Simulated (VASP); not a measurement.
The cell holds one CdI₂ (1T layered) monolayer, with vacuum along c. Ionisation potential and electron affinity count from the cell's own band edges, surface states included.

Data:

```
CdI2
1.0
    4.24164     0.00000     0.00000
   -2.12082     3.67337     0.00000
    0.00000     0.00000    19.56044
I Cd
2 1
Direct
  0.66667   0.33333   0.41302
  0.33333   0.66667   0.58698
  0.00000   0.00000   0.50000
```

Level of theory: PBEsol GGA, VASP's PBE PAW potentials (set 64) (plane waves; VASP). Numerical set-up: 400 eV cut-off, 12×12×1 Γ-centred mesh, Gaussian smearing of 0.050 eV, potentials I Cd.

- energy to cut it from the bulk, per area = 1.9 meV/Å² (rough, and too low: PBEsol lacks the long-range dispersion that holds the layers together)
- ionisation potential = 6.32 eV
- electron affinity = 3.87 eV

The cell is a sheet with vacuum, built from CdI2 (1T layered).
